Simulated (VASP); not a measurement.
Data:

```yaml
crystal:
  lattice:
    - [2.31330, 1.33558, 7.34786]
    - [-2.31330, 1.33558, 7.34786]
    - [0.00000, -2.67117, 7.34786]
  atoms:
    - { symbol: Pb, position: [0.00000, 0.00000, 0.00000] }
    - { symbol: I, position: [0.75135, 0.75135, 0.75135] }
    - { symbol: I, position: [0.24865, 0.24865, 0.24865] }
```

Level of theory: PBEsol GGA, VASP's PBE PAW potentials (set 64) (plane waves; VASP). Settings: 300 eV cut-off, 6×6×6 Γ-centred mesh, Fermi-Dirac smearing of 0.050 eV, potentials Pb_d I.

At this cut-off the stress carries a Pulay error, which pulls relaxed volumes low. Unless said otherwise, spin-orbit coupling is left out, though it shifts the bands of the heavy elements here.

Q: Estimate the energy per atom (σ→0), pressure, largest force, band gap (on the k-mesh) with the smallest direct gap where there is one.

A: 
| Property | Result |
|---|---|
| band gap (on the k-mesh) | 2.28 eV |
| smallest direct gap (on the k-mesh) | 2.28 eV |
| energy per atom (σ→0) | -3.106 eV/atom |
| pressure | -1.13 GPa |
| largest force | 0.00616 Ry/bohr |

The structure comes from a computed database's PbI2 entry (R-3m); how it stands against other phases isn't given here. The cell was not relaxed at this level.
